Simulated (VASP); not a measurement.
Level of theory: LDA (Ceperley-Alder, Perdew-Zunger), VASP's LDA PAW potentials (set 64) (plane waves; VASP).

A VASP calculation is set up with these files.

### INCAR
```
ALGO  =  Normal
SYSTEM  =  ZnPdF6
LMAXMIX  =  4
NELM  =  100   ! most electronic steps
ISMEAR  =  -1   ! Fermi-Dirac
SIGMA  =  0.01   ! width (eV)
EDIFF  =  1E-6
LASPH  =  T   ! aspherical one-centre terms
LREAL  =  F
LCHARG  =  F
LWAVE  =  F
ISIF  =  2   ! forces and stress, cell fixed
PREC  =  Accurate
ENCUT  =  400
```

**KPOINTS**
```
Automatic mesh
0
Gamma
4 4 4
0 0 0
```

File POSCAR:
```
ZnPdF6
1.0
  2.4684900000   1.4251830000   4.5556200000
 -2.4684900000   1.4251830000   4.5556200000
  0.0000000000  -2.8503670000   4.5556200000
Zn Pd F
1 1 6
Cartesian
  0.0843384293  -0.0272699504   6.7308055483
  0.0193307452  -0.0365345729  -0.0258850328
 -1.6547374606  -0.0991135334   7.9764532805
  1.7299844412   0.0282509925   5.6958096848
  0.8443889688  -1.4423816039   7.9715969896
 -0.9554488024   1.5140887038   5.6889170318
  0.5844421609   1.4451908956   8.0163240667
 -0.6523009510  -1.3822330061   5.7799793200
```

POTCAR, in this order: Zn Pd F (LDA.64 set). Program: vasp_std.

Output

File OSZICAR:
```
       N       E                     dE             d eps       ncg     rms          rms(c)
DAV:   1     0.635292089998E+03    0.63529E+03   -0.29349E+04  2736   0.160E+03
DAV:   2     0.196071004994E+02   -0.61568E+03   -0.58168E+03  3188   0.444E+02
DAV:   3    -0.416357659223E+02   -0.61243E+02   -0.60445E+02  3078   0.156E+02
DAV:   4    -0.429049265483E+02   -0.12692E+01   -0.12673E+01  3072   0.244E+01
DAV:   5    -0.429242344865E+02   -0.19308E-01   -0.19305E-01  3142   0.294E+00    0.327E+01
DAV:   6    -0.365911797661E+02    0.63331E+01   -0.28240E+01  3620   0.549E+01    0.240E+01
DAV:   7    -0.354986897603E+02    0.10925E+01   -0.58312E+00  3530   0.410E+01    0.117E+01
DAV:   8    -0.352681902796E+02    0.23050E+00   -0.12263E+00  3454   0.247E+01    0.501E+00
DAV:   9    -0.352411137908E+02    0.27076E-01   -0.16971E-01  4156   0.119E+01    0.954E-01
DAV:  10    -0.352392760627E+02    0.18377E-02   -0.30473E-02  4294   0.202E+00    0.382E-01
DAV:  11    -0.352390473332E+02    0.22873E-03   -0.45064E-03  4156   0.644E-01    0.109E-01
DAV:  12    -0.352390113690E+02    0.35964E-04   -0.37339E-04  3272   0.195E-01    0.430E-02
DAV:  13    -0.352390056197E+02    0.57493E-05   -0.68422E-05  3426   0.789E-02    0.187E-02
DAV:  14    -0.352390043243E+02    0.12955E-05   -0.17356E-05  4142   0.491E-02    0.730E-03
DAV:  15    -0.352390045313E+02   -0.20699E-06   -0.31238E-06  2448   0.206E-02
   1 F= -.35239005E+02 E0= -.35239005E+02  d E =-.181814E-12
```

### OUTCAR
```
------------------------ aborting loop because EDIFF is reached ----------------------------------------
  FORCE on cell =-STRESS in cart. coord.  units (eV):
  Direction    XX          YY          ZZ          XY          YZ          ZX
  --------------------------------------------------------------------------------------
  Total       -9.3567949     -9.0844774     -9.5356663      0.3155104      1.7880887      0.0018749
  in kB     -155.8966716   -151.3594988   -158.8769080      5.2568242     29.7919411      0.0312375
  external PRESSURE =    -155.3776928 kB  Pullay stress =       0.0000000 kB
  volume of cell :       96.16
      direct lattice vectors                 reciprocal lattice vectors
     2.468490000  1.425183000  4.555620000     0.202552978  0.116944019  0.073169705
    -2.468490000  1.425183000  4.555620000    -0.202552978  0.116944019  0.073169705
     0.000000000 -2.850367000  4.555620000     0.000000000 -0.233888038  0.073169680
 POSITION                                       TOTAL-FORCE (eV/Angst)
 -----------------------------------------------------------------------------------
      0.08434     -0.02727      6.73081        -0.058316      1.032860      1.082658
      0.01933      2.81383      9.08535        -2.086485      2.739541      1.431587
     -1.65474     -0.09911      7.97645        -0.021623     -0.461239      0.055089
      1.72998      0.02825      5.69581         0.130487      0.603802     -0.337081
      0.84439     -1.44238      7.97160         0.959492      0.244375      0.633000
     -0.95545      1.51409      5.68892         0.579008     -0.801248      0.067024
      0.58444      1.44519      8.01632         0.872487     -1.297511     -1.115948
     -0.65230     -1.38223      5.77998        -0.375050     -2.060581     -1.816328
 -----------------------------------------------------------------------------------
    total drift:                               -0.000230      0.001013      0.000013
  FREE ENERGIE OF THE ION-ELECTRON SYSTEM (eV)
  ---------------------------------------------------
  free  energy   TOTEN  =       -35.2390045313 eV

  energy  without entropy=      -35.2390045313  energy(sigma->0) =      -35.23900453
```
(Selected blocks of OUTCAR.)

At this cut-off the stress carries a Pulay error, which pulls relaxed volumes low.

The cell comes from a computed database's ZnPdF6 entry (space group 148), with the atoms displaced from their sites, which breaks the symmetry and gives the large forces; how the undisplaced structure stands against other phases isn't given here. The cell was not relaxed at this level. The run is one of a series of settings (GGA removed, POTCAR Zn Pd F (LDA.64 set) against the base run), some of them coarse on purpose.
